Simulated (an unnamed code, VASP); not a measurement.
# ZrB2 (ZrB2 strained to the junction's net) in two plane-wave programs

Wanted: the spread between two codes on one cell, functional and k mesh. The structure shown is the end of the unnamed-code relaxation below.

Main program and level: unnamed code; plane waves, with VASP 6.6.1 beside it; PBE.

### 1. Starting point

The structure is hexagonal, space group P6/mmm (No. 191). The conventional cell has a = 3.232 Å, b = 3.232 Å, c = 3.507 Å, α = 90.00°, β = 90.00°, γ = 120.00°. Zr has 12 B at 2.56 Å nearest. Nearest to B lie 3 B at 1.87 Å and 6 Zr at 2.56 Å. Farther neighbours are not listed.

### 2. The unnamed code: relaxation, PBE

The unnamed code runs on its default PAW (the set named soft_2) files.

This run makes the geometry at which the two programs are then compared.

input.yaml

```yaml
crystal:
  lattice:
    - [3.232, 0.0, 0.0]
    - [-1.616, 2.798994105, 0.0]
    - [0.0, 0.0, 3.5093647799]
  atoms:
    - { symbol: Zr, position: [0.0, 0.0, 0.0] }
    - { symbol: B, position: [0.3333333333, 0.6666666667, 0.5] }
    - { symbol: B, position: [0.6666666667, 0.3333333333, 0.5] }
kpoints:
  mp_grid: { grid: [12, 12, 9] }
scf:
  occupations: { method: fermi_dirac, width: 0.1 }
  max_iter: 150
hamiltonian:
  xc: pbe
relax:
  f_tol: 0.01
  max_steps: 40
  cell: { fix: [a, b, angles] }
```

Run with:

```console
> dft run input.yaml --threads 4 --pin off --max-ram 10240MiB --backend cpu --events-out ev --progress --plain --runs-dir out
```

Numbers of over 12 decimals in the logs are rounded to 6 here.

The log of the run:

```text
Engine: dft, aarch64-unknown-linux-gnu
Pseudopotentials: kind: paw
Pseudopotential: Zr, paw, valence charge 12, recommended cutoff 420 eV (normal), Zr.paw
Pseudopotential: B, paw, valence charge 3, recommended cutoff 420 eV (normal), B.paw
Functional definition: PBE
  parameter kappa = 0.804
  parameter beta = 0.066725
  exchange = pbe_x(kappa = kappa, mu = beta*pi^2/3)
  correlation = pbe_c(beta = beta)
Crystal: 3 atoms, lattice volume = 31.747 Å³
Basis set: ecut = 420 eV, 635 PW (Γ), exchange–correlation on 48×48×48 points (8 copies of the dense FFT grid, shifted against one another)
Bands: 13, of which v1, the nominal top of the filled ones, is band 9 counted from 1 (8 counted from 0)
Symmetry: 24 space group operations
Space group: P6/mmm (ITA 191), of the structure as read, at distance tolerance 3.2e-5 Å
k-points: 95 of 1296
Non-local potential: Zr, projectors of the file, l = 0: 3, l = 1: 2, l = 2: 2, l = 3: 2
Non-local potential: B, projectors of the file, l = 0: 2, l = 1: 2, l = 2: 1
PAW form: soft (Blöchl's): semilocal exchange-correlation on the pseudo side does not see the compensation charge
PAW one-centre angular grid: Zr, 590 points (default); XC on 64 Gauss nodes
PAW one-centre angular grid: B, 110 points (default); XC on 64 Gauss nodes
Initial density: superposition of atomic densities (neutral atoms: chi_scale 0, normalization atom), corrected by the library's trained network
Initial wavefunctions: pseudopotential atomic-orbital guess
Functional: x = pbe(κ = 0.804, μ = 0.219515), c = pbe(β = 0.066725)
SCF iter   1: F=—  HF=-4498.689904 eV  |F-HF|=—  |Δ(HF+E_count)|=         —  Δρ=1.77e-3  dr2=1.01e-3  ethr=1.77e-3  ⟨swp⟩=4.8  Hψ=5946  notcnv=0
preconditioner: auto → none  [metal: Δε(μ)=0.089 eV  Ē_g=8.657 eV  σ=0.100 eV  W_gap=0.21  n_scr=8 (ndim 8)  ℏωp=20.8 eV  f_vac=0.000  D(μ)=0.26/eV (n_scr^D=0)  sad-step TF]
SCF iter   2: F=—  HF=-4498.689775 eV  |F-HF|=—  |Δ(HF+E_count)|=   1.29e-4  Δρ=9.64e-4  dr2=3.10e-4  ethr=5.61e-6  ⟨swp⟩=2.5  Hψ=2722  notcnv=0
SCF iter   3: F=—  HF=-4498.689774 eV  |F-HF|=—  |Δ(HF+E_count)|=   8.36e-7  Δρ=3.16e-4  dr2=3.45e-5  ethr=1.72e-6  ⟨swp⟩=2.0  Hψ=1718  notcnv=0
SCF iter   4: F=—  HF=-4498.689771 eV  |F-HF|=—  |Δ(HF+E_count)|=   3.06e-6  Δρ=9.09e-5  dr2=2.20e-6  ethr=1.92e-7  ⟨swp⟩=2.3  Hψ=1953  notcnv=0
SCF iter   5: F=—  HF=-4498.689771 eV  |F-HF|=—  |Δ(HF+E_count)|=   4.33e-7  Δρ=2.66e-5  dr2=1.33e-7  ethr=1.22e-8  ⟨swp⟩=2.2  Hψ=1791  notcnv=0
SCF iter   6: F=-4498.689771 eV  HF=-4498.689771 eV  |F-HF|=3.43e-9  |Δ(HF+E_count)|=   3.47e-8  Δρ=4.47e-6  dr2=4.49e-9  ethr=5.56e-10  ⟨swp⟩=4.0  Hψ=4135  notcnv=0
SCF 1 converged in 6 iterations: F = -4498.689771 eV  dr2 = 4.49e-9
  greatest PAW one-centre occupation: 0.996 electrons in one spin orbital (limit 2), on the Zr atom at site 0 (counted from 0), in its partial waves of l = 0
relax step   1: F+E_penalty+E_count = -4498.68977071 eV  Δ(F+E_penalty+E_count) = +0.000e0 eV  max|allowed force component| = 9.869e-17 eV/Å  Δτ_max = 0.0000 Å  P = -6.821 GPa  Ω = 31.747 Å³  fix = [a, b, alpha, beta, gamma]  reactions: a -10.066, b -10.066 GPa  (6 SCF iters, dr2 threshold 1.00e-7 eV, accepted)
[...]
relax step   2: F+E_penalty+E_count = -4498.68983198 eV  Δ(F+E_penalty+E_count) = -6.127e-5 eV  max|allowed force component| = 4.379e-16 eV/Å  Δτ_max = 0.0000 Å  P = -6.486 GPa  Ω = 31.695 Å³  energy of the carried Pulay correction = +6.211e-5 eV  fix = [a, b, alpha, beta, gamma]  (3 SCF iters, dr2 threshold 2.76e-7 eV, rejected (line search))
[...]
relax step   3: F+E_penalty+E_count = -4498.68982814 eV  Δ(F+E_penalty+E_count) = -5.743e-5 eV  max|allowed force component| = 5.983e-16 eV/Å  Δτ_max = 0.0000 Å  P = -6.655 GPa  Ω = 31.721 Å³  energy of the carried Pulay correction = +3.084e-5 eV  fix = [a, b, alpha, beta, gamma]  reactions: a -9.982, b -9.982 GPa  (5 SCF iters, accepted)
[...]
relax step   4: F+E_penalty+E_count = -4498.68978777 eV  Δ(F+E_penalty+E_count) = +4.037e-5 eV  max|allowed force component| = 5.921e-16 eV/Å  Δτ_max = 0.0000 Å  P = -6.656 GPa  Ω = 31.721 Å³  fix = [a, b, alpha, beta, gamma]  reactions: a -9.983, b -9.983 GPa  stress off target by 2.06e-3 GPa on what of the cell is left free  SCF on the basis re-selected at this cell (its energy is not comparable with the rows above)  (4 SCF iters)
basis re-selected at this cell: Δ(F+E_penalty+E_count) = +4.037e-5 eV, ΔP = -0.001 GPa vs the last step (what re-selecting the basis moved, of the pressure what is left beyond the Pulay correction that the steps carried, after the strain that the cell walked since its last selection, with what the two solves' SCF thresholds leave and, on support functions, any second-order correction that the steps lacked; it is no m [...]
SCF converged after 4 iterations
Free energy (F): -4498.689788 eV
Harris-Foulkes:  -4498.689788 eV  (|F-HF|=0.00e0)
Internal energy: -4498.680792 eV  (E = F + TS)
E sigma→0 (E₀):  -4498.685290 eV
Entropy (-TS):   -0.008996 eV (-2.999 meV/atom)
Fermi energy:    15.317312 eV
--- Per-component energies (eV) ---
  E_band       = -34.225299
  E_kinetic    = 432.149014
  E_local      = -571.800975  (includes V_loc(G=0)·N_el)
  E_nonlocal   = 100.285187
  E_hartree    = 180.156140
  E_xc         = -227.976011
  E_vxc        = -270.062437  (∫ρ·V_xc dr)
  E_paw        = -3110.725997  (= ΣΔE_a)
  E_vpaw       = -85.108342  (= ΣTr[D̂ρ^β])
  E_aug_tail   = 0.000015  (compensation charges beyond the density's cutoff)
  E_ewald      = -1300.768164
  E_smearing   = -0.008996  (= −TS)
  E_closure    = 0.000000  (closes the sum)
  Σ components = -4498.689788   (vs F -4498.689788, Δ=0.00e0)
--- Forces (eV/Å), atoms counted from 1 ---
  atom   1  Zr     0.00000000     0.00000000     0.00000000
  atom   2  B      0.00000000    -0.00000000    -0.00000000
  atom   3  B     -0.00000000     0.00000000     0.00000000
  max |Σ_I F_I| component: 5.55e-17 eV/Å
--- Stress (GPa, compression-positive) ---
       -9.982993       0.000000       0.000000
        0.000000      -9.982993      -0.000000
        0.000000      -0.000000      -0.002056
  P = ⅓ Tr σ = -6.6560 GPa (-66.560 kbar)
--- Relaxed structure (3 steps of the walk, 2 accepted, 1 SCFs on fresh bases) ---
  F+E_penalty+E_count = -4498.68978777 eV   max|allowed force component| = 5.921e-16 eV/Å   (the final SCF, on the basis selected at the relaxed cell)
  cell:  # Å, volume = 31.7213 Å³
    - [3.232000, 0, 0]
    - [-1.616000, 2.798994, 0]
    - [0, 0, 3.506529]
  atoms:
    - { symbol: Zr, position: [0, 0, 0] }
    - { symbol: B, position: [0.333333, 0.666667, 0.500000] }
    - { symbol: B, position: [0.666667, 0.333333, 0.500000] }
```

Elapsed: 1.8 s, on 4 threads of Arm Neoverse V2, shared host; peak memory 0.39 GiB.

Reading the cycles: dr2 is the Hartree energy of the density residual (eV), the measure of convergence; HF is the Harris–Foulkes estimate of the energy, which meets the free energy F at convergence.

### 3. VASP: single point, PBE

The same cell, functional, mesh and smearing now go to VASP, with its own data sets.

Lines of VASP's logs that name or quote its potential files are left out.

INCAR

```
SYSTEM = ZrB2
PREC = Accurate
ENCUT = 500
EDIFF = 1E-06
NELM = 120
ISMEAR = -1
SIGMA = 0.1
LREAL = .FALSE.
ALGO = Normal
GGA = PE
NBANDS = 15
LASPH = .TRUE.
LORBIT = 11
LWAVE = .FALSE.
LCHARG = .FALSE.
ISIF = 2
GGA_COMPAT = .FALSE.
```

POSCAR

```
ZrB2
1.0
    3.2320000000      0.0000000000      0.0000000000
   -1.6160000000      2.7989941050      0.0000000000
    0.0000000000      0.0000000000      3.5065292539
Zr B
1 2
Direct
    0.0000000000      0.0000000000      0.0000000000
    0.3333333333      0.6666666667      0.5000000000
    0.6666666667      0.3333333333      0.5000000000
```

KPOINTS

```
Automatic mesh
0
Gamma
12 12 9
0 0 0
```

Potentials, in the order of the species: Zr_sv and B (PBE family, release 64).

Run with:

```console
> mpirun -np 1 vasp_std
```

The log of the run:

```text
[banner, memory and clock lines left out]
running    1 mpi-ranks, on    1 nodes
 distrk:  each k-point on    1 cores,    1 groups
 distr:  one band on    1 cores,    1 groups

 POSCAR found type information on POSCAR ZrB
 POSCAR found :  2 types and       3 ions
 LDA part: xc-table for (Slater+PW92), standard interpolation
 POSCAR, INCAR and KPOINTS ok, starting setup
 FFT: planning ... GRIDC
 FFT: planning ... GRID_SOFT
 FFT: planning ... GRID
 WAVECAR not read
 entering main loop
       N       E                     dE             d eps       ncg     rms          rms(c)
DAV:   1     0.987249377464E+02    0.98725E+02   -0.94248E+03  2858   0.116E+03
DAV:   2    -0.229219845812E+02   -0.12165E+03   -0.11709E+03  3536   0.294E+02
DAV:   3    -0.274179498148E+02   -0.44960E+01   -0.44746E+01  4745   0.483E+01
DAV:   4    -0.274788435835E+02   -0.60894E-01   -0.60884E-01  3187   0.530E+00
DAV:   5    -0.274802180581E+02   -0.13745E-02   -0.13744E-02  4421   0.535E-01    0.205E+01
DAV:   6    -0.249881748588E+02    0.24920E+01   -0.60478E+00  3523   0.166E+01    0.815E+00
DAV:   7    -0.249492885905E+02    0.38886E-01   -0.70105E-01  4235   0.522E+00    0.288E+00
DAV:   8    -0.249516399045E+02   -0.23513E-02   -0.89672E-02  3443   0.256E+00    0.529E-01
DAV:   9    -0.249476699841E+02    0.39699E-02   -0.19255E-02  3650   0.106E+00    0.171E-01
DAV:  10    -0.249475356518E+02    0.13433E-03   -0.10702E-03  3390   0.300E-01    0.389E-02
DAV:  11    -0.249475453183E+02   -0.96665E-05   -0.46791E-05  4038   0.668E-02    0.105E-02
DAV:  12    -0.249475443522E+02    0.96608E-06   -0.25065E-06  3061   0.117E-02
   1 F= -.24947544E+02 E0= -.24943048E+02  d E =-.899201E-02
```

Hardware: 1 MPI rank of Intel Xeon Platinum 8559C (Emerald Rapids), shared host.

Parts of OUTCAR (step 3):

```text
ion  position               nearest neighbor table
   1  0.000  0.000  0.000-   2 2.56   3 2.56   2 2.56   3 2.56   2 2.56   2 2.56   3 2.56   3 2.56
                             3 2.56   3 2.56   2 2.56   2 2.56
   2  0.333  0.667  0.500-   3 1.87   3 1.87   3 1.87   1 2.56   1 2.56   1 2.56   1 2.56   1 2.56
                             1 2.56
   3  0.667  0.333  0.500-   2 1.87   2 1.87   2 1.87   1 2.56   1 2.56   1 2.56   1 2.56   1 2.56
                             1 2.56

  LATTYP: Found a hexagonal cell.
 ALAT       =     3.2320000000
 C/A-ratio  =     1.0849409820

 Subroutine GETGRP returns: Found 24 space group operations
 (whereof 24 operations were pure point group operations)

The static configuration has the point symmetry D_6h.

 Found     95 irreducible k-points:

   k-points           NKPTS =     95   k-points in BZ     NKDIM =     95   number of bands    NBANDS=     15

   dimension x,y,z NGX =    24 NGY =   24 NGZ =   28
   dimension x,y,z NGXF=    48 NGYF=   48 NGZF=   56

   ENCUT  =  500.0 eV  36.75 Ry    6.06 a.u.   5.89  5.89  6.39*2*pi/ulx,y,z

   NELECT =      18.0000    total number of electrons

 k-points in reciprocal lattice and weights: Automatic mesh
   0.00000000  0.00000000  0.00000000       0.001
   0.08333333  0.00000000  0.00000000       0.005
   0.16666667  0.00000000  0.00000000       0.005
   0.25000000  0.00000000  0.00000000       0.005
   0.33333333  0.00000000  0.00000000       0.005
   0.41666667  0.00000000  0.00000000       0.005
   0.50000000  0.00000000  0.00000000       0.002
   0.08333333  0.08333333  0.00000000       0.005
   0.16666667  0.08333333  0.00000000       0.009
[...]
0.33333333  0.25000000  0.44444444       0.019
   0.33333333  0.33333333  0.44444444       0.003

 average (electrostatic) potential at core
       1 -73.2773       2 -22.5345       3 -22.5345

 E-fermi :  10.2131

 k-point     1 :       0.0000    0.0000    0.0000
  band No.  band energies     occupation
    ...
      5      -2.3613      2.00000
      6       7.4407      2.00000
      7       7.4407      2.00000
      8       7.7512      2.00000
      9       8.0400      2.00000
     10      13.4375      0.00000
     11      13.4375      0.00000
     12      14.4215      0.00000
     13      14.4215      0.00000
     14      14.4563      0.00000
    ...

 k-point     2 :       0.0833    0.0000    0.0000
  band No.  band energies     occupation
    ...
      5      -2.2272      2.00000
      6       7.0416      2.00000
      7       7.4467      2.00000
      8       7.8655      2.00000
      9       7.8908      2.00000
     10      13.3591      0.00000
     11      13.5219      0.00000
     12      13.6637      0.00000
     13      13.8255      0.00000
     14      15.0536      0.00000
    ...

 k-point     3 :       0.1667    0.0000    0.0000
  band No.  band energies     occupation
    ...
      5      -1.8390      2.00000
      6       6.1002      2.00000
      7       7.4377      2.00000
      8       7.5406      2.00000
      9       8.1177      2.00000
     10      12.6028      0.00000
     11      13.1552      0.00000
     12      13.4405      0.00000
     13      14.0257      0.00000
     14      16.0880      0.00000
    ...

  Total       -1.9497488     -1.9497488      0.0365812      0.0000000     -0.0000000      0.0000000
  in kB      -98.4778211    -98.4778211      1.8476392      0.0000000     -0.0000000      0.0000000
  external PRESSURE =     -65.0360010 kB  Pullay stress =       0.0000000 kB

  energy-cutoff  :      500.00
  volume of cell :       31.72
      direct lattice vectors                 reciprocal lattice vectors
     3.232000000  0.000000000  0.000000000     0.309405941  0.178635603  0.000000000
    -1.616000000  2.798994105  0.000000000     0.000000000  0.357271206  0.000000000
     0.000000000  0.000000000  3.506529254     0.000000000  0.000000000  0.285182278

 POSITION                                       TOTAL-FORCE (eV/Angst)
 -----------------------------------------------------------------------------------
      0.00000      0.00000      0.00000         0.000000      0.000000     -0.000000
     -0.00000      1.86600      1.75326         0.000000      0.000000     -0.000000
      1.61600      0.93300      1.75326        -0.000000     -0.000000      0.000000
 -----------------------------------------------------------------------------------
    total drift:                               -0.000000      0.000000      0.000000

  FREE ENERGIE OF THE ION-ELECTRON SYSTEM (eV)
  ---------------------------------------------------
  free  energy   TOTEN  =       -24.9475443522 eV

  energy  without entropy=      -24.9385523396  energy(sigma->0) =      -24.94304835

 total charge
# of ion       s       p       d       tot
------------------------------------------
    1        2.161   6.024   1.737   9.922
    2        0.655   1.202   0.000   1.856
    3        0.655   1.202   0.000   1.856
--------------------------------------------------
tot          3.470   8.427   1.737  13.634

[... 3 further parts left out ...]
```

The run ends at a pressure of -6.50 GPa.

### 4. Comparison

Known differences besides the potentials themselves: the cutoff is 420 eV in the unnamed code and 500 eV in VASP; the unnamed code's pressure holds a Pulay correction, VASP's none. Total energies have different zeros and are not compared.

Compared:

```csv
quantity,unnamed code,VASP,difference
pressure (GPa),-6.66,-6.50,-0.15
```

### 5. Outcome

```yaml
difference_in_pressure_single_point_pbe: -0.15 GPa
```

**Reading.** The difference in pressure is -0.15 GPa (single point, PBE), within the 1 GPa picked in this series as the mark of a large difference. Such differences can come from data sets, numerical settings and the points named under the comparisons, not from the functional's error against experiment.

[Lines on the potential files, build, host, timing and source positions are cut from VASP's logs without a mark.]

[Logs are printed without paths, hosts, clocks, repeated set-up lines and the standing remarks that a program may print on its own settings, such as how far it seeks lower states.]

[Hosts, paths, dates, database ids (printed as entryN), source tags and the programs' standing remarks are cut or masked in the printed files.]

[VASP runs that did not converge can be left out without a line of their own.]
